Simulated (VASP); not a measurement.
# InAs (F-43m) in VASP: notebook

Runs on InAs. Level: HSE06. Tasks: single point.

Program: VASP 6.6.1. These are calculated values, not measurements. Logs are shortened: lines on timing, memory, paths and dates and some standing lists are left out, and cuts for length are marked.

### Step 1. The cell of the first run

It takes space group F-43m (No. 216, cubic). The conventional cell has a = 6.047 Å, b = 6.047 Å, c = 6.047 Å, α = 90.00°, β = 90.00°, γ = 90.00°. Within 3.5 Å of In (site symmetry -43m) lie 4 As at 2.62 Å. As (site symmetry -43m) has 4 In at 2.62 Å within 3.5 Å.

### Step 2. Single point, HSE06

File POSCAR:

```
InAs
1.0
    0.0000000000      3.0236538530      3.0236538530
    3.0236538530      0.0000000000      3.0236538530
    3.0236538530      3.0236538530      0.0000000000
In As
1 1
Direct
    0.0000000000      0.0000000000      0.0000000000
    0.7500000000      0.7500000000      0.7500000000
```

File INCAR.step1:

```
PREC     = Accurate       # precision mode
ENCUT    = 520            # plane-wave cutoff, eV
EDIFF    = 1E-5           # SCF threshold, eV
ISMEAR   = -1             # smearing method
SIGMA    = 0.02           # smearing width, eV
LREAL    = F              # projectors in reciprocal space
LASPH    = T              # aspherical terms in the spheres
NELM     = 60             # most SCF steps
ALGO     = Normal         # electronic algorithm
ISIF     = 2              # what is computed and relaxed
LWAVE    = T              # write WAVECAR
LCHARG   = F              # write CHGCAR
GGA      = PE             # functional
NBANDS   = 16             # bands
LUSENCCL = F
```

File INCAR.step2:

```
PREC     = Accurate       # precision mode
ENCUT    = 520            # plane-wave cutoff, eV
EDIFF    = 1E-6           # SCF threshold, eV
ISMEAR   = -1             # smearing method
SIGMA    = 0.02           # smearing width, eV
LREAL    = F              # projectors in reciprocal space
LASPH    = T              # aspherical terms in the spheres
NELM     = 60             # most SCF steps
ALGO     = Normal         # electronic algorithm
ISIF     = 2              # what is computed and relaxed
LWAVE    = F              # write WAVECAR
LCHARG   = F              # write CHGCAR
GGA      = PE             # functional
LHFCALC  = T              # exact exchange
HFSCREEN = 0.2079         # screening, 1/A
PRECFOCK = Normal       
ISTART   = 1            
NBANDS   = 16             # bands
LUSENCCL = F
```

File KPOINTS:

```
regular mesh
0
Gamma
  5 5 5
```

Potentials or basis: VASP PAW PBE potentials, release 64 (In_d, As).

Started as:

```sh
> cat potpaw_PBE.64/In_d/POTCAR potpaw_PBE.64/As/POTCAR > POTCAR
> cp INCAR.step1 INCAR
> mpirun -np 1 vasp_std > vasp.out
> cp INCAR.step2 INCAR
> mpirun -np 1 vasp_std > vasp.out
```

OUTCAR:

```text
PREC = Accurate
   ENCUT = 520
   EDIFF = 1E-6
   ISMEAR = -1
   LREAL = F
   LASPH = T
   NELM = 60
   ISIF = 2
   GGA = PE
   LHFCALC = T
   HFSCREEN = 0.2079
   PRECFOCK = Normal
   ISTART = 1

 ion  position               nearest neighbor table
   1  0.000  0.000  0.000-   2 2.62   2 2.62   2 2.62   2 2.62
   2  0.750  0.750  0.750-   1 2.62   1 2.62   1 2.62   1 2.62

  LATTYP: Found a face centered cubic cell.
 ALAT       =     6.0473077060

  Lattice vectors:

 A1 = (   0.0000000000,   3.0236538530,   3.0236538530)
 A2 = (   3.0236538530,   0.0000000000,   3.0236538530)
 A3 = (   3.0236538530,   3.0236538530,   0.0000000000)

Analysis of symmetry for initial positions (statically):
=====================================================================
 Subroutine PRICEL returns:
 Original cell was already a primitive cell.

 Routine SETGRP: Setting up the symmetry group for a
 face centered cubic supercell.

 Subroutine GETGRP returns: Found 24 space group operations
 (whereof 24 operations were pure point group operations)
 out of a pool of 48 trial point group operations.

The static configuration has the point symmetry T_d .

Analysis of symmetry for dynamics (positions and initial velocities):
=====================================================================
 Subroutine PRICEL returns:
 Original cell was already a primitive cell.

 Routine SETGRP: Setting up the symmetry group for a
 face centered cubic supercell.

 Subroutine GETGRP returns: Found 24 space group operations
 (whereof 24 operations were pure point group operations)
 out of a pool of 48 trial point group operations.

The dynamic configuration has the point symmetry T_d .

 Subroutine INISYM returns: Found 24 space group operations
 (whereof 24 operations are pure point group operations),
 and found     1 'primitive' translations

----------------------------------------------------------------------------------------

                                     Primitive cell

  volume of cell :      55.2874

  direct lattice vectors                    reciprocal lattice vectors
     0.000000000  3.023653853  3.023653853    -0.165362844  0.165362844  0.165362844
     3.023653853  0.000000000  3.023653853     0.165362844 -0.165362844  0.165362844
     3.023653853  3.023653853  0.000000000     0.165362844  0.165362844 -0.165362844

  length of vectors
     4.276092287  4.276092287  4.276092287     0.286416847  0.286416847  0.286416847

  position of ions in fractional coordinates (direct lattice)
     0.000000000  0.000000000  0.000000000
     0.750000000  0.750000000  0.750000000

  ion indices of the primitive-cell ions
   primitive index   ion index
                 1           1
                 2           2

----------------------------------------------------------------------------------------

 KPOINTS: regular mesh

Automatic generation of k-mesh.
 Grid dimensions read from file:
 generate k-points for:    5    5    5

 Generating k-lattice:

  Cartesian coordinates                     Fractional coordinates (reciprocal lattice)
    -0.033072569  0.033072569  0.033072569     0.200000000  0.000000000  0.000000000
     0.033072569 -0.033072569  0.033072569     0.000000000  0.200000000  0.000000000
     0.033072569  0.033072569 -0.033072569     0.000000000  0.000000000  0.200000000

  Length of vectors
     0.057283369  0.057283369  0.057283369

  Shift w.r.t. Gamma in fractional coordinates (k-lattice)
     0.000000000  0.000000000  0.000000000

 Subroutine IBZKPT returns following result:
 ===========================================

 Found     10 irreducible k-points:

 Following reciprocal coordinates:
            Coordinates               Weight
  0.000000  0.000000  0.000000      1.000000
  0.200000  0.000000  0.000000      8.000000
  0.400000  0.000000  0.000000      8.000000
  0.200000  0.200000  0.000000      6.000000
  0.400000  0.200000  0.000000     24.000000
 -0.400000  0.200000  0.000000     24.000000
 -0.200000  0.200000  0.000000     12.000000
  0.400000  0.400000  0.000000      6.000000
 -0.400000  0.400000  0.000000     12.000000
 -0.400000  0.400000  0.200000     24.000000
   k-points           NKPTS =     10   k-points in BZ     NKDIM =    125   number of bands    NBANDS=     16
   number of dos      NEDOS =    301   number of ions     NIONS =      2
   total plane-waves  NPLWV =  32768
   dimension x,y,z NGX =    32 NGY =   32 NGZ =   32
   dimension x,y,z NGXF=    64 NGYF=   64 NGZF=   64
   ions per type =               1   1
   NGX,Y,Z   is equivalent  to a cutoff of  12.44, 12.44, 12.44 a.u.
   NGXF,Y,Z  is equivalent  to a cutoff of  24.88, 24.88, 24.88 a.u.
 SYSTEM =  unknown system
   PREC   = accura    normal or accurate (medium, high low for compatibility)
   ISTART =      1    job   : 0-new  1-cont  2-samecut
   ICHARG =      0    charge: 1-file 2-atom 10-const
   ISPIN  =      1    spin polarized calculation?
   LNONCOLLINEAR =      F non collinear calculations
   LSORBIT =      F    spin-orbit coupling
   LASPH  =      T    aspherical Exc in radial PAW
   ENCUT  =  520.0 eV  38.22 Ry    6.18 a.u.   7.95  7.95  7.95*2*pi/ulx,y,z
   NELM   =     60;   NELMIN=  2; NELMDL=  0     # of ELM steps
   EDIFF  = 0.1E-05   stopping-criterion for ELM
   LREAL  =      F    real-space projection
   EDIFFG = 0.1E-04   stopping-criterion for IOM
   NSW    =      0    number of steps for IOM
   IBRION =     -1    ionic relax: 0-MD 1-quasi-New 2-CG
   NFREE  =      0    steps in history (QN), initial steepest desc. (CG)
   ISIF   =      2    stress and relaxation
   ISYM   =      3    0-nonsym 1-usesym 2-fastsym
   POTIM  = 0.5000    time-step for ionic-motion
   TEBEG  =    0.0;   TEEND  =   0.0 temperature during run
   PSTRESS=    0.0 pullay stress
   NELECT =      18.0000    total number of electrons
   NUPDOWN=      -1.0000    fix difference up-down
   EMIN   =  10.00;   EMAX   =-10.00  energy-range for DOS
   EFERMI =   0.00;   METHOD = LEGACY
   ISMEAR =    -1;   SIGMA  =   0.02  broadening in eV -4-tet -1-fermi 0-gaus
   EFERMI_NEDOS =   21; number of points for ismear=-14 and -15
   IALGO  =     38    algorithm
   IMIX   =      1    mixing-type and parameters
     AMIX     =   0.40;   BMIX     =  1.00
     AMIX_MAG =   1.60;   BMIX_MAG =  1.00
  volume/ion in A,a.u.               =      27.64       186.55
  Fermi-wavevector in a.u.,A,eV,Ry     =   1.126221  2.128249 17.257270  1.268374
  Thomas-Fermi vector in A             =   2.262902
   LORBIT       =      0    0 simple, 1 ext, 2 COOP (PROOUT), +10 PAW based schemes
   GGA     = PE    functional components
   LHFCALC =     T    Hartree Fock is set to
   PRECFOCK=normal    Normal, Fast or Accurate (Low or Medium for compatibility)
   ENCUT4O =  -1.0   cutoff for four orbital integrals eV
   NKREDX  =     1    reduce k-point grid by
   NKREDY  =     1    reduce k-point grid by
   NKREDZ  =     1    reduce k-point grid by
   AEXX    =    0.2500 exact exchange contribution
   HFSCREEN=    0.2079 screening length (either q_TF or 0.3 A-1)
   HFSCREENC=   0.2079 screening length for correlation (either q_TF or 0.3 A-1)
   ENCUTFOCK=  -1.0 apply spherical cutoff to Coloumb kernel
   IVDW    =     0    specifies the selected vdW correction
   LEPSILON=     F    determine dielectric tensor
   LRPA    =     F    only Hartree local field effects (RPA)
 non-spin polarized calculation
  energy-cutoff  :      520.00
  volume of cell :       55.29
 maximum number of plane-waves:      1504
  NGX = 24; NGY = 24; NGZ = 24

 number of electron      17.9999990 magnetization

 Free energy of the ion-electron system (eV)
  ---------------------------------------------------
  ext. energy  EPLUGINS =         0.00000000
  ---------------------------------------------------
  free energy    TOTEN  =        -9.18265962 eV

  energy without entropy =       -9.18265960  energy(sigma->0) =       -9.18265961

 E-fermi :   4.3871     XC(G=0):  -7.5765

 val. band max:        4.1004355999   @ k =   0.0000   0.0000   0.0000
 cond. band min:       4.6517849772   @ k =   0.0000   0.0000   0.0000
 fundamental gap:      0.5513493773
 Fermi energy:         4.3870703563

 k-point     1 :       0.0000    0.0000    0.0000
  band No.  band energies     occupation
      1     -12.0330      2.00000
      2     -12.0330      2.00000
      3     -12.0330      2.00000
      4     -11.8999      2.00000
      5     -11.8999      2.00000
      6      -8.9250      2.00000
[... 8 lines left out ...]
     15      14.7057      0.00000
     16      14.7057      0.00000

 k-point     2 :       0.2000    0.0000    0.0000
  band No.  band energies     occupation
      1     -12.0741      2.00000
      2     -12.0197      2.00000
      3     -12.0197      2.00000
      4     -11.8997      2.00000
      5     -11.8997      2.00000
      6      -8.4905      2.00000
[... 8 lines left out ...]
     15      13.4756      0.00000
     16      13.5701      0.00000

 k-point     3 :       0.4000    0.0000    0.0000
  band No.  band energies     occupation
      1     -12.1352      2.00000
      2     -12.0028      2.00000
      3     -12.0028      2.00000
      4     -11.8944      2.00000
      5     -11.8944      2.00000
      6      -7.5379      2.00000
[... 8 lines left out ...]
     15      14.8823      0.00000
     16      14.8823      0.00000

 k-point     4 :       0.2000    0.2000    0.0000
  band No.  band energies     occupation
      1     -12.1000      2.00000
      2     -12.0055      2.00000
      3     -12.0055      2.00000
      4     -11.9112      2.00000
      5     -11.8924      2.00000
      6      -8.3464      2.00000
[... 8 lines left out ...]
     15      15.1610      0.00000
     16      15.2361      0.00000
[... 58 lines left out ...]
 k-point     8 :       0.4000    0.4000    0.0000
  band No.  band energies     occupation
      1     -12.1906      2.00000
      2     -11.9592      2.00000
      3     -11.9592      2.00000
      4     -11.9336      2.00000
      5     -11.8802      2.00000
      6      -7.0405      2.00000
[... 8 lines left out ...]
     15      16.3112      0.00000
     16      17.9514      0.00000

 k-point     9 :      -0.4000    0.4000    0.0000
  band No.  band energies     occupation
      1     -12.1902      2.00000
      2     -11.9673      2.00000
      3     -11.9586      2.00000
      4     -11.9253      2.00000
      5     -11.8849      2.00000
      6      -6.7041      2.00000
[... 8 lines left out ...]
     15      15.5304      0.00000
     16      17.8683      0.00000

 k-point    10 :      -0.4000    0.4000    0.2000
  band No.  band energies     occupation
      1     -12.1742      2.00000
      2     -11.9836      2.00000
      3     -11.9644      2.00000
      4     -11.9157      2.00000
      5     -11.8904      2.00000
      6      -6.8715      2.00000
[... 8 lines left out ...]
     15      15.5452      0.00000
     16      17.8216      0.00000

------------------------ aborting loop because EDIFF is reached ----------------------------------------

  FORCE on cell =-STRESS in cart. coord.  units (eV):
  Direction    XX          YY          ZZ          XY          YZ          ZX
  --------------------------------------------------------------------------------------
  -------------------------------------------------------------------------------------
  Total        0.5792175      0.5792175      0.5792175      0.0000000      0.0000000      0.0000000
  in kB       16.7851818     16.7851818     16.7851818      0.0000000      0.0000000      0.0000000
  external PRESSURE =      16.7851818 kB  Pullay stress =       0.0000000 kB

 VOLUME and BASIS-vectors are now :
 -----------------------------------------------------------------------------
  energy-cutoff  :      520.00
  volume of cell :       55.29
      direct lattice vectors                 reciprocal lattice vectors
     0.000000000  3.023653853  3.023653853    -0.165362844  0.165362844  0.165362844
     3.023653853  0.000000000  3.023653853     0.165362844 -0.165362844  0.165362844
     3.023653853  3.023653853  0.000000000     0.165362844  0.165362844 -0.165362844

 POSITION                                       TOTAL-FORCE (eV/Angst)
 -----------------------------------------------------------------------------------
      0.00000      0.00000      0.00000        -0.000000     -0.000000     -0.000000
      4.53548      4.53548      4.53548         0.000000      0.000000      0.000000
 -----------------------------------------------------------------------------------
    total drift:                               -0.000029     -0.000029     -0.000022

  FREE ENERGIE OF THE ION-ELECTRON SYSTEM (eV)
  ---------------------------------------------------
  free  energy   TOTEN  =        -9.1826596167 eV

  energy  without entropy=       -9.1826595998  energy(sigma->0) =       -9.18265961
```

It took 2.2 min on 1 × NVIDIA H100 80GB with 1 thread of AMD EPYC 7R13 (Zen 3), shared host; peak memory 1.2 GiB.

Results:

| Item | Value |
| --- | --- |
| Free energy | -9.1827 eV |
| Pressure | 1.7 GPa |
| Band gap on the k mesh | 0.55 eV |

Levels at points of the mesh, in eV from the valence-band top:
```
           k point  band 7  band 8  band 9  band 10  band 11  band 12
(0.00, 0.00, 0.00)    0.00    0.00    0.00     0.55     4.67     4.67
```

Caveat: the PAW data sets were made with another functional, which shifts forces and pressure a little; spin-orbit coupling is left out, which moves the levels of the heavy elements.

### Step 3. Single point, HSE06

This run uses another cell than the first one, of 28.77 Å³/atom.

File POSCAR:

```
InAs
1.0
    0.0000000000      3.0642446543      3.0642446543
    3.0642446543      0.0000000000      3.0642446543
    3.0642446543      3.0642446543      0.0000000000
In As
1 1
Direct
    0.0000000000      0.0000000000      0.0000000000
    0.7500000000      0.7500000000      0.7500000000
```

File INCAR.step1:

```
SYSTEM = InAs
PREC = Accurate
ENCUT = 520
EDIFF = 1E-5
ISMEAR = -1
SIGMA = 0.02
LREAL = .FALSE.
LASPH = .TRUE.
NELM = 100
ALGO = Normal
ISIF = 2
LWAVE = .TRUE.
GGA = PE
NBANDS = 16
LUSENCCL = .FALSE.
```

File INCAR.step2:

```
SYSTEM = InAs
PREC = Accurate
ENCUT = 520
EDIFF = 1E-6
ISMEAR = -1
SIGMA = 0.02
LREAL = .FALSE.
LASPH = .TRUE.
NELM = 100
ALGO = Normal
ISIF = 2
LWAVE = .FALSE.
LCHARG = .TRUE.
GGA = PE
LHFCALC = .TRUE.
HFSCREEN = 0.2079
PRECFOCK = Normal
LELF = .TRUE.
LVHAR = .TRUE.
ISTART = 1
NBANDS = 16
LUSENCCL = .FALSE.
```

File KPOINTS:

```
regular mesh
0
G
  5 5 5
  0 0 0
```

Potentials or basis: VASP PAW PBE potentials, release 64 (In_d, As).

Started as:

```sh
> cat potpaw_PBE.64/In_d/POTCAR potpaw_PBE.64/As/POTCAR > POTCAR
> cp INCAR.step1 INCAR
> mpirun -np 1 vasp_std > vasp.out
> cp INCAR.step2 INCAR
> mpirun -np 1 vasp_std > vasp.out
```

It took 2.4 min on 1 × NVIDIA H100 80GB with 1 thread of AMD EPYC 7R13 (Zen 3), shared host; peak memory 1.2 GiB.

It converged, with:

```
Free energy            : -9.1898 eV
Pressure               : -0.8 GPa
Band gap on the k mesh : 0.31 eV
```

Levels at points of the mesh, in eV from the valence-band top:
| k point | band 6 | band 7 | band 8 | band 9 | band 10 | band 11 | band 12 | band 13 |
| --- | --- | --- | --- | --- | --- | --- | --- | --- |
| (0.00, 0.00, 0.00) | -12.76 | 0.00 | 0.00 | 0.00 | 0.31 | 4.65 | 4.65 | 4.65 |

Caveat: the PAW data sets were made with another functional, which shifts forces and pressure a little; spin-orbit coupling is left out, which moves the levels of the heavy elements.

### Step 4. Single point, HSE06

This run uses another cell than the first one, of 29.90 Å³/atom.

File POSCAR:

```
InAs
1.0
    0.0000000000      3.1037876564      3.1037876564
    3.1037876564      0.0000000000      3.1037876564
    3.1037876564      3.1037876564      0.0000000000
In As
1 1
Direct
    0.0000000000      0.0000000000      0.0000000000
    0.7500000000      0.7500000000      0.7500000000
```

File INCAR.step1:

```
SYSTEM = InAs
PREC = Accurate ; ENCUT = 520
EDIFF = 1E-5 ; ISMEAR = -1
SIGMA = 0.02 ; LREAL = .False.
LASPH = .True. ; NELM = 60
ALGO = Normal ; ISIF = 2
LWAVE = .True. ; LCHARG = .False.
GGA = PE ; NBANDS = 16
LUSENCCL = .False.
```

File INCAR.step2:

```
SYSTEM = InAs
PREC = Accurate ; ENCUT = 520
EDIFF = 1E-6 ; ISMEAR = -1
SIGMA = 0.02 ; LREAL = .False.
LASPH = .True. ; NELM = 60
ALGO = Normal ; ISIF = 2
LWAVE = .False. ; LCHARG = .False.
GGA = PE ; LHFCALC = .True.
HFSCREEN = 0.2079 ; PRECFOCK = Normal
ISTART = 1 ; NBANDS = 16
LUSENCCL = .False.
```

File KPOINTS:

```
regular mesh
0
Gamma
  5 5 5
  0 0 0
```

Started as:

```sh
> cat potpaw_PBE.64/In_d/POTCAR potpaw_PBE.64/As/POTCAR > POTCAR
> cp INCAR.step1 INCAR
> mpirun -np 1 vasp_std > vasp.out
> cp INCAR.step2 INCAR
> mpirun -np 1 vasp_std > vasp.out
```

Run time: 2.4 min. Hardware: 1 × NVIDIA H100 80GB with 1 thread of AMD EPYC 7R13 (Zen 3), shared host; peak memory 1.2 GiB.

It converged, with:

| Item | Value |
| --- | --- |
| Free energy | -9.1662 eV |
| Pressure | -2.6 GPa |
| Band gap on the k mesh | 0.07 eV |

Levels at points of the mesh, in eV from the valence-band top:
```csv
k point,band 6,band 7,band 8,band 9,band 10,band 11,band 12,band 13
"(0.00, 0.00, 0.00)",-12.52,0.00,0.00,0.00,0.07,4.61,4.61,4.61
```

Caveat: the PAW data sets were made with another functional, which shifts forces and pressure a little; spin-orbit coupling is left out, which moves the levels of the heavy elements.

### Step 5. Overview

| cell | gap on the mesh (eV) | pressure (GPa) |
| --- | --- | --- |
| a = 4.276 Å, angles 60.0°, 2 atoms | 0.55 | 1.7 |
| a = 4.333 Å, angles 60.0°, 2 atoms | 0.31 | -0.8 |
| a = 4.389 Å, angles 60.0°, 2 atoms | 0.07 | -2.6 |

Alike in all rows: task single point; level HSE06; potentials or basis VASP PAW PBE potentials, release 64 (In_d, As); no spin polarisation; k mesh 5 × 5 × 5; cutoff (eV) 520; smearing fermi-dirac 0.02 eV.

Caveats: the PAW data sets were made with another functional, which shifts forces and pressure a little; spin-orbit coupling is left out, which moves the levels of the heavy elements.

Absolute energies hang on the potentials; compare differences alone.
